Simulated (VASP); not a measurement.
Calculation: PBE GGA, VASP's PBE PAW potentials (set 64) (plane waves; VASP 6.6.1).

Input for VASP

**INCAR**
```
NSW  =  50   ! most ionic steps
NELM  =  100   ! most electronic steps
ALGO  =  Normal   ! blocked Davidson
SIGMA  =  0.05   ! width (eV)
SYSTEM  =  CaF2(110) slab
LDIPOL  =  .True.
ISMEAR  =  0   ! Gaussian
LWAVE  =  .True.
EDIFFG  =  -0.03   ! ionic stop
GGA  =  PE
ENCUT  =  450
DIPOL  =  0.5 0.5 0.5
LREAL  =  Auto   ! projection in real space or not
NELMIN  =  4
EDIFF  =  1E-5   ! SCF stop (eV)
IBRION  =  2   ! conjugate gradients
IDIPOL  =  3
PREC  =  Normal
LASPH  =  .True.   ! aspherical one-centre terms
ISIF  =  2   ! forces and stress, cell fixed
LCHARG  =  .False.
```

### POSCAR
```
CaF2(110) slab
1
    3.9035619896     0.0000000000    -0.0000000000
    0.0000000000     5.5204703434     0.0000000000
   -0.0000000000    -0.0000000000    30.7803752754
Ca F
8 16
Direct
  0.0000000000   0.0000000000   0.2780650000
  0.5000000000   0.5000000000   0.3414750000
  0.0000000000   0.0000000000   0.4048850000
  0.5000000000   0.5000000000   0.4682950000
  0.0000000000   0.0000000000   0.5317050000
  0.5000000000   0.5000000000   0.5951150000
  0.0000000000   0.0000000000   0.6585250000
  0.5000000000   0.5000000000   0.7219350000
  0.5000000000   0.2500000000   0.2780650000
  0.0000000000   0.2500000000   0.3414750000
  0.0000000000   0.7500000000   0.3414750000
  0.5000000000   0.7500000000   0.2780650000
  0.5000000000   0.2500000000   0.4048850000
  0.0000000000   0.2500000000   0.4682950000
  0.0000000000   0.7500000000   0.4682950000
  0.5000000000   0.7500000000   0.4048850000
  0.5000000000   0.2500000000   0.5317050000
  0.0000000000   0.2500000000   0.5951150000
  0.0000000000   0.7500000000   0.5951150000
  0.5000000000   0.7500000000   0.5317050000
  0.5000000000   0.2500000000   0.6585250000
  0.0000000000   0.2500000000   0.7219350000
  0.0000000000   0.7500000000   0.7219350000
  0.5000000000   0.7500000000   0.6585250000
```

### KPOINTS
```
Automatic mesh
0
Gamma
5 4 1
0 0 0
```

POTCAR, in this order: Ca_sv F (PBE.64 set). Program: vasp_std.

Output

File OSZICAR:
```
...
   1 F= -.13686752E+03 E0= -.13686752E+03  d E =-.136868E+03
       N       E                     dE             d eps       ncg     rms          rms(c)
DAV:   1    -0.136927660805E+03   -0.60144E-01   -0.51870E+01  2070   0.267E+01    0.176E+00
DAV:   2    -0.137088658046E+03   -0.16100E+00   -0.19510E+00  2251   0.456E+00    0.905E-01
DAV:   3    -0.137082092885E+03    0.65652E-02   -0.37737E-02  3084   0.861E-01    0.477E-01
DAV:   4    -0.137079149686E+03    0.29432E-02   -0.14000E-02  2716   0.778E-01    0.132E-01
DAV:   5    -0.137079461011E+03   -0.31133E-03   -0.49995E-03  2644   0.279E-01    0.677E-02
DAV:   6    -0.137079678836E+03   -0.21783E-03   -0.10419E-03  2772   0.104E-01    0.360E-02
DAV:   7    -0.137079797309E+03   -0.11847E-03   -0.20228E-04  2660   0.968E-02    0.226E-02
DAV:   8    -0.137080285345E+03   -0.48804E-03   -0.44166E-04  2244   0.169E-01    0.138E-02
DAV:   9    -0.137080468731E+03   -0.18339E-03   -0.31902E-04  2348   0.603E-02    0.202E-02
DAV:  10    -0.137080580588E+03   -0.11186E-03   -0.11954E-04  2180   0.423E-02    0.160E-02
DAV:  11    -0.137080758419E+03   -0.17783E-03   -0.41322E-05  1756   0.329E-02    0.102E-02
DAV:  12    -0.137080837454E+03   -0.79035E-04   -0.47218E-05  1932   0.245E-02    0.711E-03
DAV:  13    -0.137080880760E+03   -0.43306E-04   -0.71287E-06  1516   0.176E-02    0.289E-03
DAV:  14    -0.137080904804E+03   -0.24044E-04   -0.80938E-06  1508   0.142E-02    0.184E-03
DAV:  15    -0.137080907608E+03   -0.28045E-05   -0.16970E-06  1428   0.520E-03
   2 F= -.13708091E+03 E0= -.13708091E+03  d E =-.213389E+00
       N       E                     dE             d eps       ncg     rms          rms(c)
DAV:   1    -0.136999762441E+03    0.81142E-01   -0.54229E+01  2070   0.268E+01    0.178E+00
DAV:   2    -0.137165728701E+03   -0.16597E+00   -0.20185E+00  2289   0.471E+00    0.908E-01
DAV:   3    -0.137158914787E+03    0.68139E-02   -0.40129E-02  3084   0.895E-01    0.477E-01
DAV:   4    -0.137155962441E+03    0.29523E-02   -0.13521E-02  2788   0.824E-01    0.133E-01
DAV:   5    -0.137156205523E+03   -0.24308E-03   -0.50164E-03  2676   0.316E-01    0.572E-02
DAV:   6    -0.137156434662E+03   -0.22914E-03   -0.84753E-04  3052   0.102E-01    0.296E-02
DAV:   7    -0.137156644357E+03   -0.20970E-03   -0.20212E-04  2196   0.125E-01    0.192E-02
DAV:   8    -0.137157088483E+03   -0.44413E-03   -0.50489E-04  2476   0.153E-01    0.162E-02
DAV:   9    -0.137157342355E+03   -0.25387E-03   -0.26475E-04  2524   0.620E-02    0.115E-02
DAV:  10    -0.137157457574E+03   -0.11522E-03   -0.33147E-05  1940   0.179E-02    0.105E-02
DAV:  11    -0.137157549042E+03   -0.91468E-04   -0.27086E-05  1820   0.226E-02    0.462E-03
DAV:  12    -0.137157588043E+03   -0.39001E-04   -0.58329E-06  1548   0.103E-02    0.516E-03
DAV:  13    -0.137157629274E+03   -0.41231E-04   -0.10048E-05  1542   0.201E-02    0.262E-03
DAV:  14    -0.137157639698E+03   -0.10423E-04   -0.47345E-06  1492   0.898E-03    0.375E-03
DAV:  15    -0.137157642479E+03   -0.27810E-05   -0.12990E-06  1452   0.522E-03
   3 F= -.13715764E+03 E0= -.13715764E+03  d E =-.290123E+00
       N       E                     dE             d eps       ncg     rms          rms(c)
DAV:   1    -0.137165551693E+03   -0.79120E-02   -0.17861E+01  2070   0.164E+01    0.103E+00
DAV:   2    -0.137203297213E+03   -0.37746E-01   -0.52048E-01  2283   0.279E+00    0.482E-01
DAV:   3    -0.137202007515E+03    0.12897E-02   -0.15659E-02  3084   0.499E-01    0.227E-01
DAV:   4    -0.137200689008E+03    0.13185E-02   -0.21438E-03  2900   0.392E-01    0.666E-02
DAV:   5    -0.137200483589E+03    0.20542E-03   -0.14708E-03  2724   0.224E-01    0.350E-02
DAV:   6    -0.137200377585E+03    0.10600E-03   -0.38242E-04  2932   0.127E-01    0.220E-02
DAV:   7    -0.137200276739E+03    0.10085E-03   -0.81065E-05  2420   0.133E-01    0.157E-02
DAV:   8    -0.137200253966E+03    0.22772E-04   -0.13927E-04  2652   0.944E-02    0.956E-03
DAV:   9    -0.137200263321E+03   -0.93547E-05   -0.90683E-05  2420   0.447E-02
   4 F= -.13720026E+03 E0= -.13720026E+03  d E =-.426208E-01
       N       E                     dE             d eps       ncg     rms          rms(c)
DAV:   1    -0.137192726241E+03    0.75277E-02   -0.83286E+00  2070   0.111E+01    0.703E-01
DAV:   2    -0.137210259768E+03   -0.17534E-01   -0.24252E-01  2332   0.186E+00    0.329E-01
DAV:   3    -0.137209646735E+03    0.61303E-03   -0.74463E-03  3076   0.343E-01    0.157E-01
DAV:   4    -0.137208992866E+03    0.65387E-03   -0.83484E-04  2764   0.261E-01    0.450E-02
DAV:   5    -0.137208884389E+03    0.10848E-03   -0.73155E-04  2796   0.158E-01    0.232E-02
DAV:   6    -0.137208839919E+03    0.44471E-04   -0.21197E-04  2732   0.841E-02    0.168E-02
DAV:   7    -0.137208787605E+03    0.52314E-04   -0.32769E-05  2044   0.903E-02    0.115E-02
DAV:   8    -0.137208774656E+03    0.12949E-04   -0.69956E-05  2436   0.809E-02    0.641E-03
DAV:   9    -0.137208784366E+03   -0.97101E-05   -0.71654E-05  2292   0.316E-02
   5 F= -.13720878E+03 E0= -.13720878E+03  d E =-.511419E-01
       N       E                     dE             d eps       ncg     rms          rms(c)
DAV:   1    -0.137207740545E+03    0.10341E-02   -0.42962E+00  2070   0.849E+00    0.500E-01
DAV:   2    -0.137217879148E+03   -0.10139E-01   -0.13040E-01  2289   0.145E+00    0.234E-01
DAV:   3    -0.137217467536E+03    0.41161E-03   -0.34019E-03  3001   0.272E-01    0.111E-01
DAV:   4    -0.137217122224E+03    0.34531E-03   -0.53340E-04  2860   0.240E-01    0.284E-02
DAV:   5    -0.137217077421E+03    0.44803E-04   -0.51319E-04  2625   0.153E-01    0.185E-02
DAV:   6    -0.137217062821E+03    0.14601E-04   -0.14543E-04  2788   0.642E-02    0.150E-02
DAV:   7    -0.137217050047E+03    0.12773E-04   -0.16477E-05  1612   0.336E-02    0.865E-03
DAV:   8    -0.137217034418E+03    0.15629E-04   -0.31275E-05  1956   0.767E-02    0.732E-03
DAV:   9    -0.137217036178E+03   -0.17605E-05   -0.36982E-05  2062   0.236E-02
   6 F= -.13721704E+03 E0= -.13721704E+03  d E =-.825181E-02
       N       E                     dE             d eps       ncg     rms          rms(c)
DAV:   1    -0.137214653768E+03    0.23807E-02   -0.17535E+00  2070   0.544E+00    0.318E-01
DAV:   2    -0.137218770725E+03   -0.41170E-02   -0.53114E-02  2364   0.926E-01    0.149E-01
DAV:   3    -0.137218595168E+03    0.17556E-03   -0.13494E-03  3001   0.177E-01    0.715E-02
DAV:   4    -0.137218453429E+03    0.14174E-03   -0.21783E-04  2700   0.164E-01    0.180E-02
DAV:   5    -0.137218438467E+03    0.14962E-04   -0.23791E-04  2649   0.107E-01    0.131E-02
DAV:   6    -0.137218435484E+03    0.29828E-05   -0.72527E-05  2500   0.409E-02
   7 F= -.13721844E+03 E0= -.13721844E+03  d E =-.965112E-02
       N       E                     dE             d eps       ncg     rms          rms(c)
DAV:   1    -0.137217423856E+03    0.10146E-02   -0.14697E+00  2070   0.486E+00    0.297E-01
DAV:   2    -0.137220749350E+03   -0.33255E-02   -0.44196E-02  2310   0.831E-01    0.136E-01
DAV:   3    -0.137220698550E+03    0.50799E-04   -0.12092E-03  2985   0.124E-01    0.652E-02
DAV:   4    -0.137220659031E+03    0.39519E-04   -0.18637E-04  2542   0.855E-02    0.185E-02
DAV:   5    -0.137220661130E+03   -0.20984E-05   -0.65913E-05  2348   0.426E-02
   8 F= -.13722066E+03 E0= -.13722066E+03  d E =-.222565E-02
       N       E                     dE             d eps       ncg     rms          rms(c)
DAV:   1    -0.137220127644E+03    0.53139E-03   -0.29730E-01  2070   0.219E+00    0.135E-01
DAV:   2    -0.137220782507E+03   -0.65486E-03   -0.89306E-03  2372   0.378E-01    0.626E-02
DAV:   3    -0.137220767481E+03    0.15027E-04   -0.27041E-04  3006   0.663E-02    0.303E-02
DAV:   4    -0.137220755034E+03    0.12447E-04   -0.39566E-05  2028   0.535E-02    0.898E-03
DAV:   5    -0.137220756466E+03   -0.14327E-05   -0.30968E-05  1974   0.299E-02
   9 F= -.13722076E+03 E0= -.13722076E+03  d E =-.232098E-02
```

**OUTCAR**
```
------------------------ aborting loop because EDIFF is reached ----------------------------------------
  FORCE on cell =-STRESS in cart. coord.  units (eV):
  Direction    XX          YY          ZZ          XY          YZ          ZX
  --------------------------------------------------------------------------------------
  Total       -9.8285961     -3.5362197     -5.2908779      0.0000000      0.0000000      0.0000000
  in kB      -23.7405621     -8.5415906    -12.7798939      0.0000000      0.0000000      0.0000000
  external PRESSURE =     -15.0206822 kB  Pullay stress =       0.0000000 kB
  volume of cell :      663.30
      direct lattice vectors                 reciprocal lattice vectors
     3.903561990  0.000000000  0.000000000     0.256176283  0.000000000  0.000000000
     0.000000000  5.520470343  0.000000000     0.000000000  0.181143986  0.000000000
     0.000000000  0.000000000 30.780375275     0.000000000  0.000000000  0.032488233
 POSITION                                       TOTAL-FORCE (eV/Angst)
 -----------------------------------------------------------------------------------
      0.00000      0.00000      8.72333        -0.000000     -0.000000     -0.005642
      1.95178      2.76024     10.40204        -0.000000     -0.000000      0.019409
      0.00000      0.00000     12.49372        -0.000000     -0.000000      0.004432
      1.95178      2.76024     14.38948        -0.000000     -0.000000      0.008354
      0.00000      0.00000     16.39090        -0.000000     -0.000000     -0.008354
      1.95178      2.76024     18.28666        -0.000000     -0.000000     -0.004432
      0.00000      0.00000     20.37833        -0.000000     -0.000000     -0.019409
      1.95178      2.76024     22.05704        -0.000000     -0.000000      0.005642
      1.95178      1.30875      8.53896        -0.000000     -0.005352      0.016581
      0.00000      1.38855     10.51872        -0.000000     -0.015992      0.019381
      0.00000      4.13192     10.51872        -0.000000      0.015992      0.019381
      1.95178      4.21172      8.53896        -0.000000      0.005352      0.016581
      1.95178      1.38217     12.44634         0.000000     -0.013980     -0.009864
      0.00000      1.38027     14.41975        -0.000000     -0.006770     -0.009793
      0.00000      4.14020     14.41975        -0.000000      0.006770     -0.009793
      1.95178      4.13830     12.44634        -0.000000      0.013980     -0.009864
      1.95178      1.37997     16.36063        -0.000000      0.006770      0.009793
      0.00000      1.37806     18.33404        -0.000000      0.013980      0.009864
      0.00000      4.14241     18.33404        -0.000000     -0.013980      0.009864
      1.95178      4.14050     16.36063        -0.000000     -0.006770      0.009793
      1.95178      1.37169     20.26166        -0.000000      0.015992     -0.019381
      0.00000      1.45148     22.24142        -0.000000      0.005352     -0.016581
      0.00000      4.06899     22.24142         0.000000     -0.005352     -0.016581
      1.95178      4.14878     20.26166        -0.000000     -0.015992     -0.019381
 -----------------------------------------------------------------------------------
    total drift:                                0.000000      0.000000      0.000000
  FREE ENERGIE OF THE ION-ELECTRON SYSTEM (eV)
  ---------------------------------------------------
  free  energy   TOTEN  =      -137.2207564663 eV

  energy  without entropy=     -137.2207564663  energy(sigma->0) =     -137.22075647

 reached required accuracy - stopping structural energy minimisation
```
(Selected blocks of OUTCAR.)

**CONTCAR**
```
CaF2(110) slab
   1.00000000000000
     3.9035619896000000    0.0000000000000000    0.0000000000000000
     0.0000000000000000    5.5204703434000004    0.0000000000000000
     0.0000000000000000    0.0000000000000000   30.7803752754000008
  Ca              F
     8    16
Direct
     0.0000000000000000    0.0000000000000000    0.2834057032131373
     0.5000000000000000    0.5000000000000000    0.3379439830428283
     0.0000000000000000    0.0000000000000000    0.4058988750093771
     0.5000000000000000    0.5000000000000000    0.4674887829844110
     0.0000000000000000    0.0000000000000000    0.5325112170155890
     0.5000000000000000    0.5000000000000000    0.5941011249906228
     0.0000000000000000    0.0000000000000000    0.6620560169571714
     0.5000000000000000    0.5000000000000000    0.7165942967868624
     0.5000000000000000    0.2370727281035866    0.2774156058011444
     0.0000000000000000    0.2515272083255090    0.3417344784411542
     0.0000000000000000    0.7484727916744909    0.3417344784411542
     0.5000000000000000    0.7629272718964134    0.2774156058011444
     0.5000000000000000    0.2503725164427380    0.4043595610387949
     0.0000000000000000    0.2500269264948889    0.4684720567526835
     0.0000000000000000    0.7499730735051111    0.4684720567526835
     0.5000000000000000    0.7496274835572621    0.4043595610387949
     0.5000000000000000    0.2499730735051111    0.5315279432473164
     0.0000000000000000    0.2496274835572619    0.5956404389612051
     0.0000000000000000    0.7503725164427379    0.5956404389612051
     0.5000000000000000    0.7500269264948889    0.5315279432473164
     0.5000000000000000    0.2484727916744909    0.6582655215588458
     0.0000000000000000    0.2629272718964134    0.7225843941988556
     0.0000000000000000    0.7370727281035866    0.7225843941988556
     0.5000000000000000    0.7515272083255091    0.6582655215588458
```

At this cut-off the stress carries a Pulay error, which pulls relaxed volumes low.

The cell is a thin slab with vacuum, built from CaF2 (fluorite): (110) face.
